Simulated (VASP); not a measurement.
Here is the system:

```xyz
2
Lattice="1.7917 -3.1033 0.0000 1.7917 3.1033 0.0000 0.0000 0.0000 5.6390" Properties=species:S:1:pos:R:3 pbc="T T T"
Tl     1.7917     1.0344     1.4097
Tl     1.7917    -1.0344     4.2042
```

Method: PBE GGA, VASP's PBE PAW potentials (set 64) (plane waves; VASP 6.6.1). Settings: 480 eV cut-off, 12×12×6 Γ-centred mesh, first-order Methfessel-Paxton smearing of 0.10 eV, potentials Tl_d.

Task: Give the force on each atom (eV/Å).

Result: 
| atom | Fx | Fy | Fz |
|---|---|---|---|
| Tl1 | 0.000 | 0.000 | -0.065 |
| Tl2 | 0.000 | 0.000 | 0.065 |

Task: Give the stress tensor in GPa (positive for a compressed cell).

Result: 
```
 0.17   0.00   0.00
 0.00   0.17   0.00
 0.00   0.00  -0.06
```
The pressure is its mean diagonal, 0.09 GPa.

The compound is Tl in the hcp structure. This cell was strained or had an atom moved on purpose.
